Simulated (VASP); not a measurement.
# Sb2Au (Fm-3m) in VASP: single point with r2SCAN

Aim: the single point of Sb2Au with r2SCAN.

Everything below comes from runs of VASP 6.6.1. Logs are shortened: lines on timing, memory, paths and dates and some standing lists are left out, and cuts for length are marked.

### Step 1. The cell of the first run

The structure is cubic, space group Fm-3m (No. 225). The conventional cell has a = 6.733 Å, b = 6.733 Å, c = 6.733 Å, α = 90.00°, β = 90.00°, γ = 90.00°. Au (site symmetry m-3m) has 8 Sb at 2.92 Å within 3.8 Å. Sb (site symmetry -43m) has 4 Au at 2.92 Å and 6 Sb at 3.37 Å within 3.8 Å.

### Step 2. Single point, r2SCAN

Contents of POSCAR:

```
Sb2Au
1.0
    0.0000000000      3.3667450000      3.3667450000
    3.3667450000      0.0000000000      3.3667450000
    3.3667450000      3.3667450000      0.0000000000
Au Sb
1 2
Direct
    0.0000000000      0.0000000000      0.0000000000
    0.2500000000      0.2500000000      0.2500000000
    0.7500000000      0.7500000000      0.7500000000
```

Contents of INCAR.step1:

```
SYSTEM = Sb2Au
ALGO = Normal ; EDIFF = 1E-5
ENCUT = 550 ; GGA = PE
GGA_COMPAT = .False. ; ISMEAR = -1
LASPH = .True. ; LCHARG = .False.
LREAL = .False. ; LWAVE = .True.
NBANDS = 18 ; NELM = 120
PREC = Accurate ; SIGMA = 0.1
```

Contents of INCAR.step2:

```
SYSTEM = Sb2Au
ALGO = Normal ; EDIFF = 1E-6
ENCUT = 550 ; GGA_COMPAT = .False.
ISIF = 2 ; ISMEAR = -1
ISTART = 1 ; LASPH = .True.
LCHARG = .True. ; LELF = .True.
LMIXTAU = .True. ; LREAL = .False.
LVHAR = .True. ; LWAVE = .False.
METAGGA = R2SCAN ; NBANDS = 18
NELM = 120 ; PREC = Accurate
SIGMA = 0.1
```

Contents of KPOINTS:

```
k-points
0
Gamma
  9 9 9
  0 0 0
```

Potentials or basis: VASP PAW PBE potentials, release 64 (Au, Sb).

Started as:

```console
$ cat potpaw_PBE.64/Au/POTCAR potpaw_PBE.64/Sb/POTCAR > POTCAR
$ cp INCAR.step1 INCAR
$ mpirun -np 1 vasp_std > vasp.out
$ cp INCAR.step2 INCAR
$ mpirun -np 1 vasp_std > vasp.out
```

OUTCAR:

```text
SYSTEM = Sb2Au
   EDIFF = 1E-6
   ENCUT = 550
   ISIF = 2
   ISMEAR = -1
   ISTART = 1
   LASPH = .True.
   LREAL = .False.
   METAGGA = R2SCAN
   NELM = 120
   PREC = Accurate

 ion  position               nearest neighbor table
   1  0.000  0.000  0.000-   3 2.92   3 2.92   3 2.92   2 2.92   3 2.92   2 2.92   2 2.92   2 2.92

   2  0.250  0.250  0.250-   1 2.92   1 2.92   1 2.92   1 2.92   3 3.37   3 3.37   3 3.37   3 3.37
                             3 3.37   3 3.37
   3  0.750  0.750  0.750-   1 2.92   1 2.92   1 2.92   1 2.92   2 3.37   2 3.37   2 3.37   2 3.37
                             2 3.37   2 3.37

  LATTYP: Found a face centered cubic cell.
 ALAT       =     6.7334900000

  Lattice vectors:

 A1 = (   0.0000000000,   3.3667450000,   3.3667450000)
 A2 = (   3.3667450000,   0.0000000000,   3.3667450000)
 A3 = (   3.3667450000,   3.3667450000,   0.0000000000)

Analysis of symmetry for initial positions (statically):
=====================================================================
 Subroutine PRICEL returns:
 Original cell was already a primitive cell.

 Routine SETGRP: Setting up the symmetry group for a
 face centered cubic supercell.

 Subroutine GETGRP returns: Found 48 space group operations
 (whereof 48 operations were pure point group operations)
 out of a pool of 48 trial point group operations.

The static configuration has the point symmetry O_h .

Analysis of symmetry for dynamics (positions and initial velocities):
=====================================================================
 Subroutine PRICEL returns:
 Original cell was already a primitive cell.

 Routine SETGRP: Setting up the symmetry group for a
 face centered cubic supercell.

 Subroutine GETGRP returns: Found 48 space group operations
 (whereof 48 operations were pure point group operations)
 out of a pool of 48 trial point group operations.

The dynamic configuration has the point symmetry O_h .

 Subroutine INISYM returns: Found 48 space group operations
 (whereof 48 operations are pure point group operations),
 and found     1 'primitive' translations

----------------------------------------------------------------------------------------

                                     Primitive cell

  volume of cell :      76.3239

  direct lattice vectors                    reciprocal lattice vectors
     0.000000000  3.366745000  3.366745000    -0.148511396  0.148511396  0.148511396
     3.366745000  0.000000000  3.366745000     0.148511396 -0.148511396  0.148511396
     3.366745000  3.366745000  0.000000000     0.148511396  0.148511396 -0.148511396

  length of vectors
     4.761296440  4.761296440  4.761296440     0.257229283  0.257229283  0.257229283

  position of ions in fractional coordinates (direct lattice)
     0.000000000  0.000000000  0.000000000
     0.250000000  0.250000000  0.250000000
     0.750000000  0.750000000  0.750000000

  ion indices of the primitive-cell ions
   primitive index   ion index
                 1           1
                 2           2
                 3           3

----------------------------------------------------------------------------------------

 KPOINTS: k-points

Automatic generation of k-mesh.
 Grid dimensions read from file:
 generate k-points for:    9    9    9

 Generating k-lattice:

  Cartesian coordinates                     Fractional coordinates (reciprocal lattice)
    -0.016501266  0.016501266  0.016501266     0.111111111  0.000000000  0.000000000
     0.016501266 -0.016501266  0.016501266     0.000000000  0.111111111  0.000000000
     0.016501266  0.016501266 -0.016501266     0.000000000  0.000000000  0.111111111

  Length of vectors
     0.028581031  0.028581031  0.028581031

  Shift w.r.t. Gamma in fractional coordinates (k-lattice)
     0.000000000  0.000000000  0.000000000

 Subroutine IBZKPT returns following result:
 ===========================================

 Found     35 irreducible k-points:

 Following reciprocal coordinates:
            Coordinates               Weight
  0.000000  0.000000  0.000000      1.000000
  0.111111  0.000000  0.000000      8.000000
  0.222222  0.000000  0.000000      8.000000
  0.333333  0.000000  0.000000      8.000000
  0.444444  0.000000  0.000000      8.000000
  0.111111  0.111111  0.000000      6.000000
[... 16 lines left out ...]
 -0.333333  0.333333  0.000000     12.000000
  0.444444  0.444444  0.000000      6.000000
 [... further k-points ...]
   k-points           NKPTS =     35   k-points in BZ     NKDIM =     35   number of bands    NBANDS=     18
   number of dos      NEDOS =    301   number of ions     NIONS =      3
   total plane-waves  NPLWV =  46656
   dimension x,y,z NGX =    36 NGY =   36 NGZ =   36
   dimension x,y,z NGXF=    72 NGYF=   72 NGZF=   72
   ions per type =               1   2
   NGX,Y,Z   is equivalent  to a cutoff of  12.57, 12.57, 12.57 a.u.
   NGXF,Y,Z  is equivalent  to a cutoff of  25.14, 25.14, 25.14 a.u.
 SYSTEM =  Sb2Au
   PREC   = accura    normal or accurate (medium, high low for compatibility)
   ISTART =      1    job   : 0-new  1-cont  2-samecut
   ICHARG =      0    charge: 1-file 2-atom 10-const
   ISPIN  =      1    spin polarized calculation?
   LNONCOLLINEAR =      F non collinear calculations
   LSORBIT =      F    spin-orbit coupling
   LASPH  =      T    aspherical Exc in radial PAW
   ENCUT  =  550.0 eV  40.42 Ry    6.36 a.u.   9.10  9.10  9.10*2*pi/ulx,y,z
   NELM   =    120;   NELMIN=  2; NELMDL=  0     # of ELM steps
   EDIFF  = 0.1E-05   stopping-criterion for ELM
   LREAL  =      F    real-space projection
   EDIFFG = 0.1E-04   stopping-criterion for IOM
   NSW    =      0    number of steps for IOM
   IBRION =     -1    ionic relax: 0-MD 1-quasi-New 2-CG
   NFREE  =      0    steps in history (QN), initial steepest desc. (CG)
   ISIF   =      2    stress and relaxation
   ISYM   =      2    0-nonsym 1-usesym 2-fastsym
   POTIM  = 0.5000    time-step for ionic-motion
   TEBEG  =    0.0;   TEEND  =   0.0 temperature during run
   PSTRESS=    0.0 pullay stress
   NELECT =      21.0000    total number of electrons
   NUPDOWN=      -1.0000    fix difference up-down
   EMIN   =  10.00;   EMAX   =-10.00  energy-range for DOS
   EFERMI =   0.00;   METHOD = LEGACY
   ISMEAR =    -1;   SIGMA  =   0.10  broadening in eV -4-tet -1-fermi 0-gaus
   EFERMI_NEDOS =   21; number of points for ismear=-14 and -15
   IALGO  =     38    algorithm
   IMIX   =      4    mixing-type and parameters
     AMIX     =   0.40;   BMIX     =  1.00
     AMIX_MAG =   1.60;   BMIX_MAG =  1.00
  volume/ion in A,a.u.               =      25.44       171.69
  Fermi-wavevector in a.u.,A,eV,Ry     =   1.064783  2.012148 15.425775  1.133762
  Thomas-Fermi vector in A             =   2.200313
   LORBIT       =      0    0 simple, 1 ext, 2 COOP (PROOUT), +10 PAW based schemes
   METAGGA = R2SCAN    functional components
   LHFCALC =     F    Hartree Fock is set to
   AEXX    =    0.0000 exact exchange contribution
   IVDW    =     0    specifies the selected vdW correction
   LEPSILON=     F    determine dielectric tensor
   LRPA    =     F    only Hartree local field effects (RPA)
 non-spin polarized calculation
  energy-cutoff  :      550.00
  volume of cell :       76.32
 maximum number of plane-waves:      2253
   NGX = 19   NGY = 19   NGZ = 19

 number of electron      21.0000001 magnetization

 Free energy of the ion-electron system (eV)
  ---------------------------------------------------
  ext. energy  EPLUGINS =         0.00000000
  ---------------------------------------------------
  free energy    TOTEN  =      -101.52427717 eV

  energy without entropy =     -101.48359687  energy(sigma->0) =     -101.50393702

 E-fermi :   8.2212     XC(G=0): -10.9307

 val. band max:        8.1961330077   @ k =   0.1111   0.1111   0.0000
 cond. band min:       8.2527642157   @ k =   0.3333   0.1111   0.0000
 fundamental gap:      0.0566312080
 Fermi energy:         8.2211725983

 k-point     1 :       0.0000    0.0000    0.0000
  band No.  band energies     occupation
      1      -5.0426      2.00000
      2       1.2696      2.00000
      3       1.5044      2.00000
      4       1.5044      2.00000
      5       1.5044      2.00000
      6       2.8119      2.00000
[... 10 lines left out ...]
     17      11.1380      0.00000
     18      14.6040      0.00000

 k-point     2 :       0.1111    0.0000    0.0000
  band No.  band energies     occupation
      1      -4.9174      2.00000
      2       0.3878      2.00000
      3       1.5533      2.00000
      4       1.5533      2.00000
      5       2.4116      2.00000
      6       2.7958      2.00000
[... 10 lines left out ...]
     17      12.0841      0.00000
     18      15.1874      0.00000

 k-point     3 :       0.2222    0.0000    0.0000
  band No.  band energies     occupation
      1      -4.5505      2.00000
      2      -0.5274      2.00000
      3       1.6777      2.00000
      4       1.6777      2.00000
      5       2.7700      2.00000
      6       2.7700      2.00000
[... 10 lines left out ...]
     17      14.4567      0.00000
     18      16.4517      0.00000

 k-point     4 :       0.3333    0.0000    0.0000
  band No.  band energies     occupation
      1      -3.9731      2.00000
      2      -1.3891      2.00000
      3       1.8118      2.00000
      4       1.8118      2.00000
      5       2.7843      2.00000
      6       2.7843      2.00000
[... 375 lines left out ...]
      4       2.2160      2.00000
      5       2.3251      2.00000
      6       2.6828      2.00000
[... 10 lines left out ...]
     17      17.0609      0.00000
     18      17.1076      0.00000

 k-point    23 :      -0.3333    0.3333    0.0000
  band No.  band energies     occupation
      1      -2.5353      2.00000
      2      -2.2457      2.00000
      3       1.2735      2.00000
      4       2.0009      2.00000
      5       2.3022      2.00000
      6       2.6084      2.00000
[... 10 lines left out ...]
     17      16.3165      0.00000
     18      18.1683      0.00000

 k-point    24 :       0.4444    0.4444    0.0000
  band No.  band energies     occupation
      1      -2.8682      2.00000
      2      -1.5656      2.00000
      3       0.6874      2.00000
      4       2.4131      2.00000
      5       2.4131      2.00000
      6       2.9264      2.00000
[... 10 lines left out ...]
     17      16.6875      0.00000
     18      16.6875      0.00000

 [... further k-points ...]
[... 5 lines left out ...]
  --------------------------------------------------------------------------------------
  -------------------------------------------------------------------------------------
  Total        1.8692660      1.8692660      1.8692660      0.0000000     -0.0000000      0.0000000
  in kB       39.2392788     39.2392788     39.2392788      0.0000000     -0.0000000      0.0000000
  external PRESSURE =      39.2392788 kB  Pullay stress =       0.0000000 kB

 VOLUME and BASIS-vectors are now :
 -----------------------------------------------------------------------------
  energy-cutoff  :      550.00
  volume of cell :       76.32
      direct lattice vectors                 reciprocal lattice vectors
     0.000000000  3.366745000  3.366745000    -0.148511396  0.148511396  0.148511396
     3.366745000  0.000000000  3.366745000     0.148511396 -0.148511396  0.148511396
     3.366745000  3.366745000  0.000000000     0.148511396  0.148511396 -0.148511396

 POSITION                                       TOTAL-FORCE (eV/Angst)
 -----------------------------------------------------------------------------------
      0.00000      0.00000      0.00000         0.000000      0.000000      0.000000
      1.68337      1.68337      1.68337         0.000000     -0.000000     -0.000000
      5.05012      5.05012      5.05012        -0.000000     -0.000000      0.000000
 -----------------------------------------------------------------------------------
    total drift:                               -0.000000      0.000000      0.000000

  FREE ENERGIE OF THE ION-ELECTRON SYSTEM (eV)
  ---------------------------------------------------
  free  energy   TOTEN  =      -101.5242771662 eV

  energy  without entropy=     -101.4835968717  energy(sigma->0) =     -101.50393702
```

Run time: 1.8 min. Hardware: 1 thread of Intel Xeon (Emerald Rapids), shared host; peak memory 0.25 GiB.

Results:

```yaml
Free_energy: -101.5243 eV
Pressure: 3.9 GPa
Band_gap_on_the_k_mesh: zero (an odd number of electrons rules out a gap without spin polarisation)
```

Caveat: the cell stands under pressure; the PAW data sets were made with another functional, which shifts forces and pressure a little; spin-orbit coupling is left out, which moves the levels of the heavy elements; an odd number of electrons without spin polarisation forces a metal; a magnetic or distorted state may lie lower.

The gap in the log of VASP goes by the Fermi energy; the results here count the filled bands.